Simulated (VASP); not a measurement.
# HfMo2 (Fm-3m) in VASP: further runs

The runs below take HfMo2 through single point, relaxation of cell and atoms, with r2SCAN.

All numbers are computed with VASP 6.6.1; they aren't measurements. Logs are shortened: lines on timing, memory, paths and dates and some standing lists are left out, and cuts for length are marked.

**1. The cell of the first run**

The structure is cubic, space group Fm-3m (No. 225). The conventional cell has a = 6.224 Å, b = 6.224 Å, c = 6.224 Å, α = 90.00°, β = 90.00°, γ = 90.00°. Within 3.6 Å of Hf (site symmetry m-3m) lie 8 Mo at 2.70 Å. Mo (site symmetry -43m) has 4 Hf at 2.70 Å and 6 Mo at 3.11 Å within 3.6 Å.

**2. Single point, r2SCAN**

POSCAR

```
HfMo2
1.0
    0.0000000000      3.1121879444      3.1121879444
    3.1121879444      0.0000000000      3.1121879444
    3.1121879444      3.1121879444      0.0000000000
Hf Mo
1 2
Direct
    0.0000000000      0.0000000000      0.0000000000
    0.2500000000      0.2500000000      0.2500000000
    0.7500000000      0.7500000000      0.7500000000
```

INCAR.step1

```
PREC = Accurate
ENCUT = 520
ISMEAR = 0
SIGMA = 0.1
LREAL = F
LASPH = T
NELM = 80
NBANDS = 26
GGA = PE
ALGO = Normal
EDIFF = 1E-4
LWAVE = T
LCHARG = F
```

INCAR.step2

```
PREC = Accurate
ENCUT = 520
EDIFF = 1E-7
ISMEAR = 0
SIGMA = 0.1
LREAL = F
LASPH = T
NELM = 80
ALGO = Normal
ISIF = 2
LWAVE = F
LCHARG = F
METAGGA = R2SCAN
LMIXTAU = T
NBANDS = 26
ISTART = 1
```

KPOINTS

```
regular mesh
0
Gamma
  6 6 6
```

Potentials or basis: VASP PAW PBE potentials, release 64 (Hf_pv, Mo_sv).

Command:

```console
cat potpaw_PBE.64/Hf_pv/POTCAR potpaw_PBE.64/Mo_sv/POTCAR > POTCAR
cp INCAR.step1 INCAR
mpirun -np 1 vasp_std > vasp.out
cp INCAR.step2 INCAR
mpirun -np 1 vasp_std > vasp.out
```

OUTCAR:

```text
PREC = Accurate
   ENCUT = 520
   EDIFF = 1E-7
   ISMEAR = 0
   LREAL = F
   LASPH = T
   NELM = 80
   ISIF = 2
   METAGGA = R2SCAN
   ISTART = 1

 ion  position               nearest neighbor table
   1  0.000  0.000  0.000-   3 2.70   3 2.70   3 2.70   2 2.70   3 2.70   2 2.70   2 2.70   2 2.70

   2  0.250  0.250  0.250-   1 2.70   1 2.70   1 2.70   1 2.70   3 3.11   3 3.11   3 3.11   3 3.11
                             3 3.11   3 3.11
   3  0.750  0.750  0.750-   1 2.70   1 2.70   1 2.70   1 2.70   2 3.11   2 3.11   2 3.11   2 3.11
                             2 3.11   2 3.11

  LATTYP: Found a face centered cubic cell.
 ALAT       =     6.2243758888

  Lattice vectors:

 A1 = (   0.0000000000,   3.1121879444,   3.1121879444)
 A2 = (   3.1121879444,   0.0000000000,   3.1121879444)
 A3 = (   3.1121879444,   3.1121879444,   0.0000000000)

Analysis of symmetry for initial positions (statically):
=====================================================================
 Subroutine PRICEL returns:
 Original cell was already a primitive cell.

 Routine SETGRP: Setting up the symmetry group for a
 face centered cubic supercell.

 Subroutine GETGRP returns: Found 48 space group operations
 (whereof 48 operations were pure point group operations)
 out of a pool of 48 trial point group operations.

The static configuration has the point symmetry O_h .

Analysis of symmetry for dynamics (positions and initial velocities):
=====================================================================
 Subroutine PRICEL returns:
 Original cell was already a primitive cell.

 Routine SETGRP: Setting up the symmetry group for a
 face centered cubic supercell.

 Subroutine GETGRP returns: Found 48 space group operations
 (whereof 48 operations were pure point group operations)
 out of a pool of 48 trial point group operations.

The dynamic configuration has the point symmetry O_h .

 Subroutine INISYM returns: Found 48 space group operations
 (whereof 48 operations are pure point group operations),
 and found     1 'primitive' translations

----------------------------------------------------------------------------------------

                                     Primitive cell

  volume of cell :      60.2875

  direct lattice vectors                    reciprocal lattice vectors
     0.000000000  3.112187944  3.112187944    -0.160658678  0.160658678  0.160658678
     3.112187944  0.000000000  3.112187944     0.160658678 -0.160658678  0.160658678
     3.112187944  3.112187944  0.000000000     0.160658678  0.160658678 -0.160658678

  length of vectors
     4.401298400  4.401298400  4.401298400     0.278268993  0.278268993  0.278268993

  position of ions in fractional coordinates (direct lattice)
     0.000000000  0.000000000  0.000000000
     0.250000000  0.250000000  0.250000000
     0.750000000  0.750000000  0.750000000

  ion indices of the primitive-cell ions
   primitive index   ion index
                 1           1
                 2           2
                 3           3

----------------------------------------------------------------------------------------

 KPOINTS: regular mesh

Automatic generation of k-mesh.
 Grid dimensions read from file:
 generate k-points for:    6    6    6

 Generating k-lattice:

  Cartesian coordinates                     Fractional coordinates (reciprocal lattice)
    -0.026776446  0.026776446  0.026776446     0.166666667  0.000000000  0.000000000
     0.026776446 -0.026776446  0.026776446     0.000000000  0.166666667  0.000000000
     0.026776446  0.026776446 -0.026776446     0.000000000  0.000000000  0.166666667

  Length of vectors
     0.046378165  0.046378165  0.046378165

  Shift w.r.t. Gamma in fractional coordinates (k-lattice)
     0.000000000  0.000000000  0.000000000

 Subroutine IBZKPT returns following result:
 ===========================================

 Found     16 irreducible k-points:

 Following reciprocal coordinates:
            Coordinates               Weight
  0.000000  0.000000  0.000000      1.000000
  0.166667  0.000000  0.000000      8.000000
  0.333333  0.000000  0.000000      8.000000
  0.500000  0.000000  0.000000      4.000000
  0.166667  0.166667  0.000000      6.000000
  0.333333  0.166667  0.000000     24.000000
[... 8 lines left out ...]
 -0.333333  0.333333  0.166667     24.000000
 -0.333333  0.500000  0.166667     12.000000
   k-points           NKPTS =     16   k-points in BZ     NKDIM =     16   number of bands    NBANDS=     26
   number of dos      NEDOS =    301   number of ions     NIONS =      3
   total plane-waves  NPLWV =  46656
   dimension x,y,z NGX =    36 NGY =   36 NGZ =   36
   dimension x,y,z NGXF=    72 NGYF=   72 NGZF=   72
   ions per type =               1   2
   NGX,Y,Z   is equivalent  to a cutoff of  13.60, 13.60, 13.60 a.u.
   NGXF,Y,Z  is equivalent  to a cutoff of  27.20, 27.20, 27.20 a.u.
 SYSTEM =  unknown system
   PREC   = accura    normal or accurate (medium, high low for compatibility)
   ISTART =      1    job   : 0-new  1-cont  2-samecut
   ICHARG =      0    charge: 1-file 2-atom 10-const
   ISPIN  =      1    spin polarized calculation?
   LNONCOLLINEAR =      F non collinear calculations
   LSORBIT =      F    spin-orbit coupling
   LASPH  =      T    aspherical Exc in radial PAW
   ENCUT  =  520.0 eV  38.22 Ry    6.18 a.u.   8.18  8.18  8.18*2*pi/ulx,y,z
   NELM   =     80;   NELMIN=  2; NELMDL=  0     # of ELM steps
   EDIFF  = 0.1E-06   stopping-criterion for ELM
   LREAL  =      F    real-space projection
   EDIFFG = 0.1E-05   stopping-criterion for IOM
   NSW    =      0    number of steps for IOM
   IBRION =     -1    ionic relax: 0-MD 1-quasi-New 2-CG
   NFREE  =      0    steps in history (QN), initial steepest desc. (CG)
   ISIF   =      2    stress and relaxation
   ISYM   =      2    0-nonsym 1-usesym 2-fastsym
   POTIM  = 0.5000    time-step for ionic-motion
   TEBEG  =    0.0;   TEEND  =   0.0 temperature during run
   PSTRESS=    0.0 pullay stress
   NELECT =      38.0000    total number of electrons
   NUPDOWN=      -1.0000    fix difference up-down
   EMIN   =  10.00;   EMAX   =-10.00  energy-range for DOS
   EFERMI =   0.00;   METHOD = LEGACY
   ISMEAR =     0;   SIGMA  =   0.10  broadening in eV -4-tet -1-fermi 0-gaus
   EFERMI_NEDOS =   21; number of points for ismear=-14 and -15
   IALGO  =     38    algorithm
   IMIX   =      4    mixing-type and parameters
     AMIX     =   0.40;   BMIX     =  1.00
     AMIX_MAG =   1.60;   BMIX_MAG =  1.00
  volume/ion in A,a.u.               =      20.10       135.61
  Fermi-wavevector in a.u.,A,eV,Ry     =   1.403654  2.652522 26.806823  1.970246
  Thomas-Fermi vector in A             =   2.526295
   LORBIT       =      0    0 simple, 1 ext, 2 COOP (PROOUT), +10 PAW based schemes
   METAGGA = R2SCAN    functional components
   LHFCALC =     F    Hartree Fock is set to
   AEXX    =    0.0000 exact exchange contribution
   IVDW    =     0    specifies the selected vdW correction
   LEPSILON=     F    determine dielectric tensor
   LRPA    =     F    only Hartree local field effects (RPA)
 non-spin polarized calculation
 Gauss-broadening in eV      SIGMA  =   0.10
  energy-cutoff  :      520.00
  volume of cell :       60.29
 maximum number of plane-waves:      1640
 NGX is ok and might be reduce to    36
   NGX = 17   NGY = 17   NGZ = 17

 number of electron      37.9999999 magnetization

 Free energy of the ion-electron system (eV)
  ---------------------------------------------------
  ext. energy  EPLUGINS =         0.00000000
  ---------------------------------------------------
  free energy    TOTEN  =       -93.15847758 eV

  energy without entropy =      -93.13014958  energy(sigma->0) =      -93.14431358

 E-fermi :   7.3396     XC(G=0): -12.6182

 val. band max:        7.3296825711   @ k =   0.5000   0.3333   0.0000
 cond. band min:       7.3642862419   @ k =   0.5000   0.3333   0.1667
 fundamental gap:      0.0346036708
 Fermi energy:         7.3395944449

 k-point     1 :       0.0000    0.0000    0.0000
  band No.  band energies     occupation
      1     -55.1378      2.00000
      2     -55.0582      2.00000
      3     -28.6462      2.00000
      4     -28.6462      2.00000
      5     -28.6462      2.00000
      6     -28.4261      2.00000
[... 18 lines left out ...]
     25      10.5397      0.00000
     26      13.2164      0.00000

 k-point     2 :       0.1667    0.0000    0.0000
  band No.  band energies     occupation
      1     -55.1329      2.00000
      2     -55.0636      2.00000
      3     -28.6486      2.00000
      4     -28.6355      2.00000
      5     -28.6355      2.00000
      6     -28.4427      2.00000
[... 18 lines left out ...]
     25      11.5058      0.00000
     26      12.9541      0.00000

 k-point     3 :       0.3333    0.0000    0.0000
  band No.  band energies     occupation
      1     -55.1189      2.00000
      2     -55.0786      2.00000
      3     -28.6198      2.00000
      4     -28.6051      2.00000
      5     -28.6051      2.00000
      6     -28.4849      2.00000
[... 18 lines left out ...]
     25      11.8476      0.00000
     26      12.9527      0.00000

 k-point     4 :       0.5000    0.0000    0.0000
  band No.  band energies     occupation
      1     -55.0997      2.00000
      2     -55.0984      2.00000
      3     -28.5754      2.00000
      4     -28.5754      2.00000
      5     -28.5572      2.00000
      6     -28.5221      2.00000
[... 18 lines left out ...]
     25      11.8098      0.00000
     26      13.1368      0.00000
[... 264 lines left out ...]
      1     -55.1127      2.00000
      2     -55.0854      2.00000
      3     -28.7305      2.00000
      4     -28.6393      2.00000
      5     -28.6383      2.00000
      6     -28.4689      2.00000
[... 18 lines left out ...]
     25      11.5498      0.00000
     26      12.5285      0.00000

 k-point    15 :      -0.3333    0.3333    0.1667
  band No.  band energies     occupation
      1     -55.0994      2.00000
      2     -55.0991      2.00000
      3     -28.7392      2.00000
      4     -28.6754      2.00000
      5     -28.5631      2.00000
      6     -28.5509      2.00000
[... 18 lines left out ...]
     25      11.5521      0.00000
     26      12.4376      0.00000

 k-point    16 :      -0.3333    0.5000    0.1667
  band No.  band energies     occupation
      1     -55.1063      2.00000
      2     -55.0922      2.00000
      3     -28.7672      2.00000
      4     -28.6930      2.00000
      5     -28.6581      2.00000
      6     -28.4627      2.00000
[... 18 lines left out ...]
     25      11.7490      0.00000
     26      11.7548      0.00000

------------------------ aborting loop because EDIFF is reached ----------------------------------------

  FORCE on cell =-STRESS in cart. coord.  units (eV):
  Direction    XX          YY          ZZ          XY          YZ          ZX
  --------------------------------------------------------------------------------------
  -------------------------------------------------------------------------------------
  Total        0.0556778      0.0556778      0.0556778     -0.0000000     -0.0000000      0.0000000
  in kB        1.4796723      1.4796723      1.4796723     -0.0000000     -0.0000000      0.0000000
  external PRESSURE =       1.4796723 kB  Pullay stress =       0.0000000 kB

 VOLUME and BASIS-vectors are now :
 -----------------------------------------------------------------------------
  energy-cutoff  :      520.00
  volume of cell :       60.29
      direct lattice vectors                 reciprocal lattice vectors
     0.000000000  3.112187944  3.112187944    -0.160658678  0.160658678  0.160658678
     3.112187944  0.000000000  3.112187944     0.160658678 -0.160658678  0.160658678
     3.112187944  3.112187944  0.000000000     0.160658678  0.160658678 -0.160658678

 POSITION                                       TOTAL-FORCE (eV/Angst)
 -----------------------------------------------------------------------------------
      0.00000      0.00000      0.00000        -0.000000     -0.000000     -0.000000
      1.55609      1.55609      1.55609         0.000000      0.000000      0.000000
      4.66828      4.66828      4.66828        -0.000000     -0.000000      0.000000
 -----------------------------------------------------------------------------------
    total drift:                                0.000000      0.000000      0.000000

  FREE ENERGIE OF THE ION-ELECTRON SYSTEM (eV)
  ---------------------------------------------------
  free  energy   TOTEN  =       -93.1584775781 eV

  energy  without entropy=      -93.1301495838  energy(sigma->0) =      -93.14431358
```

It took 1.9 min on 1 thread of AMD EPYC 7R13 (Zen 3), shared host; peak memory 0.19 GiB.

What came out:

- Free energy: -93.1585 eV
- Pressure: 0.1 GPa
- Band gap on the k mesh: zero (band 19 reaches 7.88 eV, above the bottom of band 20 at 6.53 eV)

Levels at points of the mesh, in eV from the Fermi level:
```tsv
k point	band 16	band 17	band 18	band 19	band 20	band 21	band 22	band 23
(0.00, 0.00, 0.00)	-1.80	-1.80	-0.19	-0.19	-0.19	3.15	3.15	3.15
(0.50, 0.00, 0.00)	-1.59	-1.57	-1.57	-0.81	-0.81	0.18	0.18	0.75
(0.50, 0.50, 0.00)	-1.71	-1.37	-1.37	0.25	0.25	1.79	2.62	3.08
```

Caveat: the PAW data sets were made with another functional, which shifts forces and pressure a little; spin-orbit coupling is left out, which moves the levels of the heavy elements.

**3. Relaxation of cell and atoms, r2SCAN**

This run uses another cell than the first one, of 17.78 Å³/atom, 0.885 times its volume.

POSCAR

```
HfMo2
1.0
    0.0000000000      2.9875440294      2.9875440294
    2.9875440294      0.0000000000      2.9875440294
    2.9875440294      2.9875440294      0.0000000000
Hf Mo
1 2
Direct
    0.0000000000      0.0000000000      0.0000000000
    0.2500000000      0.2500000000      0.2500000000
    0.7500000000      0.7500000000      0.7500000000
```

INCAR.step1

```
ALGO = Normal ; EDIFF = 1E-4
ENCUT = 600 ; GGA = PE
ISMEAR = 0 ; LASPH = True
LCHARG = False ; LREAL = False
LWAVE = True ; NELM = 60
PREC = Accurate ; SIGMA = 0.1
```

INCAR.step2

```
ALGO = Normal ; EDIFF = 1E-6
EDIFFG = -0.04 ; ENCUT = 600
IBRION = 2 ; ISIF = 3
ISMEAR = 0 ; ISTART = 1
LASPH = True ; LCHARG = False
LMIXTAU = True ; LREAL = False
LWAVE = False ; METAGGA = R2SCAN
NELM = 60 ; NSW = 90
PREC = Accurate ; SIGMA = 0.1
```

KPOINTS

```
k-points
0
Gamma
  6 6 6
```

Potentials or basis: VASP PAW PBE potentials, release 64 (Hf_pv, Mo_sv).

Command:

```console
cat potpaw_PBE.64/Hf_pv/POTCAR potpaw_PBE.64/Mo_sv/POTCAR > POTCAR
cp INCAR.step1 INCAR
mpirun -np 1 vasp_std > vasp.out
cp INCAR.step2 INCAR
mpirun -np 1 vasp_std > vasp.out
```

OUTCAR:

```text
EDIFF = 1E-6
   EDIFFG = -0.04
   ENCUT = 600
   IBRION = 2
   ISIF = 3
   ISMEAR = 0
   ISTART = 1
   LASPH = True
   LREAL = False
   METAGGA = R2SCAN
   NELM = 60
   NSW = 90
   PREC = Accurate

 ion  position               nearest neighbor table
   1  0.000  0.000  0.000-   3 2.59   3 2.59   3 2.59   2 2.59   2 2.59   2 2.59   3 2.59   2 2.59

   2  0.250  0.250  0.250-   1 2.59   1 2.59   1 2.59   1 2.59   3 2.99   3 2.99   3 2.99   3 2.99
                             3 2.99   3 2.99
   3  0.750  0.750  0.750-   1 2.59   1 2.59   1 2.59   1 2.59   2 2.99   2 2.99   2 2.99   2 2.99
                             2 2.99   2 2.99

  LATTYP: Found a face centered cubic cell.
 ALAT       =     5.9750880588

  Lattice vectors:

[... 180 lines left out ...]
  -------------------------------------------------------------------------------------
  Total        6.7004013      6.7004013      6.7004013      0.0000000      0.0000000      0.0000000
  in kB      201.2975362    201.2975362    201.2975362      0.0000000      0.0000000      0.0000000
  external PRESSURE =     201.2975362 kB  Pullay stress =       0.0000000 kB
[... 98 lines left out ...]
--------------------------------------- Ionic step        4  -------------------------------------------

 number of electron      37.9999999 magnetization

 Free energy of the ion-electron system (eV)
  ---------------------------------------------------
  ext. energy  EPLUGINS =         0.00000000
  ---------------------------------------------------
  free energy    TOTEN  =       -93.15315863 eV

  energy without entropy =      -93.12454171  energy(sigma->0) =      -93.13885017

 E-fermi :   7.3169     XC(G=0): -12.6068

 val. band max:        7.3089314026   @ k =   0.5000   0.3333   0.0000
 cond. band min:       7.3398366154   @ k =   0.5000   0.3333   0.1667
 fundamental gap:      0.0309052128
 Fermi energy:         7.3168628478

 k-point     1 :       0.0000    0.0000    0.0000
  band No.  band energies     occupation
      1     -55.1614      2.00000
      2     -55.0824      2.00000
      3     -28.6683      2.00000
      4     -28.6683      2.00000
      5     -28.6683      2.00000
      6     -28.4495      2.00000
[... 435 lines left out ...]
  FREE ENERGIE OF THE ION-ELECTRON SYSTEM (eV)
  ---------------------------------------------------
  free  energy   TOTEN  =       -93.1531586262 eV

  energy  without entropy=      -93.1245417147  energy(sigma->0) =      -93.13885017

 reached required accuracy - stopping structural energy minimisation
```

OUTCAR.step1:

```text
EDIFF = 1E-4
   ENCUT = 600
   GGA = PE
   ISMEAR = 0
[... 634 lines left out ...]
      0.00000      0.00000      0.00000         0.000000     -0.000000     -0.000000
      1.49377      1.49377      1.49377        -0.000000      0.000000      0.000000
      4.48132      4.48132      4.48132         0.000000     -0.000000     -0.000000
 -----------------------------------------------------------------------------------
    total drift:                                0.000000      0.000000      0.000000

  FREE ENERGIE OF THE ION-ELECTRON SYSTEM (eV)
  ---------------------------------------------------
  free  energy   TOTEN  =       -27.4649383912 eV

  energy  without entropy=      -27.4610784375  energy(sigma->0) =      -27.46300841
```

OSZICAR.step1:

```text
N       E                     dE             d eps       ncg     rms          rms(c)
DAV:   1     0.411264713174E+03    0.41126E+03   -0.25581E+04   736   0.188E+03
DAV:   2    -0.154540646960E+02   -0.42672E+03   -0.42217E+03   855   0.519E+02
DAV:   3    -0.283528285613E+02   -0.12899E+02   -0.12620E+02  1009   0.792E+01
DAV:   4    -0.284945499821E+02   -0.14172E+00   -0.14153E+00   834   0.847E+00
DAV:   5    -0.284977073694E+02   -0.31574E-02   -0.31572E-02   916   0.104E+00    0.595E+01
DAV:   6    -0.276358267567E+02    0.86188E+00   -0.86746E+00   853   0.175E+01    0.286E+01
DAV:   7    -0.275383920066E+02    0.97435E-01   -0.21711E+00   757   0.719E+00    0.151E+01
DAV:   8    -0.274666879724E+02    0.71704E-01   -0.46993E-01   803   0.441E+00    0.161E+00
DAV:   9    -0.274658014889E+02    0.88648E-03   -0.50397E-02   896   0.114E+00    0.791E-01
DAV:  10    -0.274649269586E+02    0.87453E-03   -0.40122E-03   664   0.307E-01    0.150E-01
DAV:  11    -0.274649383912E+02   -0.11433E-04   -0.88900E-04   792   0.133E-01
   1 F= -.27464938E+02 E0= -.27463008E+02  d E =-.385995E-02
```

Run time: 6.3 min. Hardware: 1 thread of AMD EPYC 7R13 (Zen 3), shared host; peak memory 0.21 GiB.

Results:

```yaml
Free_energy: -93.1532 eV
Relaxed_volume: 20.14 Å³/atom
Relaxed_cell: a = 4.404 Å, b = 4.404 Å, c = 4.404 Å, α = 60.00°, β = 60.00°, γ = 60.00°
Space_group_after_relaxing_to_0.05_Å: Fm-3m (No. 225)
Energy_gained_by_relaxing: 130.4 meV/atom
Ionic_steps: 4
Pressure_after_relaxing: -0.1 GPa
Band_gap_on_the_k_mesh: zero (band 19 reaches 7.86 eV, above the bottom of band 20 at 6.51 eV)
```

The path:
| step | energy change (eV) | largest force (eV/Å) | pressure (GPa) | volume (Å³) |
| --- | --- | --- | --- | --- |
| 1 | 0.0000 | 0.0000 | 20.13 | 53.33 |
| 2 | 0.3273 | 0.0000 | -16.62 | 72.49 |
| 3 | -0.3905 | 0.0000 | -0.72 | 60.71 |
| 4 | -0.3913 | 0.0000 | -0.12 | 60.41 |

Final structure:
```yaml
crystal:
  lattice:
    - [0.00000, 3.11429, 3.11429]
    - [3.11429, 0.00000, 3.11429]
    - [3.11429, 3.11429, 0.00000]
  atoms:
    - { symbol: Hf, position: [0.00000, 0.00000, 0.00000] }
    - { symbol: Mo, position: [0.25000, 0.25000, 0.25000] }
    - { symbol: Mo, position: [0.75000, 0.75000, 0.75000] }
```

Caveat: the PAW data sets were made with another functional, which shifts forces and pressure a little; spin-orbit coupling is left out, which moves the levels of the heavy elements.
